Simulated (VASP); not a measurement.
Input of a VASP 6.6.1 run:

The input INCAR:

```
SYSTEM = LiMo
PREC = Accurate ; ENCUT = 520
EDIFF = 1E-7 ; ISMEAR = -1
SIGMA = 0.05 ; LREAL = .FALSE.
LASPH = .TRUE. ; NELM = 100
ALGO = Normal ; ISIF = 2
LWAVE = .FALSE. ; LCHARG = .FALSE.
NBANDS = 16
```

Contents of KPOINTS:

```
Automatic mesh
0
G
  12 12 12
  0 0 0
```

Contents of POSCAR:

```
LiMo
1.0
    2.9219008201      0.0000000000      0.0000000000
    0.0000000000      2.9219008201      0.0000000000
    0.0000000000      0.0000000000      2.9219008201
Mo Li
1 1
Direct
    0.0000000000      0.0000000000      0.0000000000
    0.5000000000      0.5000000000      0.5000000000
```

Potentials or basis: VASP PAW LDA potentials, release 64 (Mo_sv, Li_sv).

Launch:

```console
$ cat potpaw_LDA.64/Mo_sv/POTCAR potpaw_LDA.64/Li_sv/POTCAR > POTCAR
$ mpirun -np 1 vasp_std > vasp.out
```

Q: Estimate the band gap on the k mesh.

A: None (metal or under the smearing width).

Timing: the LDA single point behind this (2 atoms in its input) took 12 s of wall time on one MPI rank of Intel Xeon Platinum 8375C (Ice Lake). The host was shared with other jobs, which can slow a run.
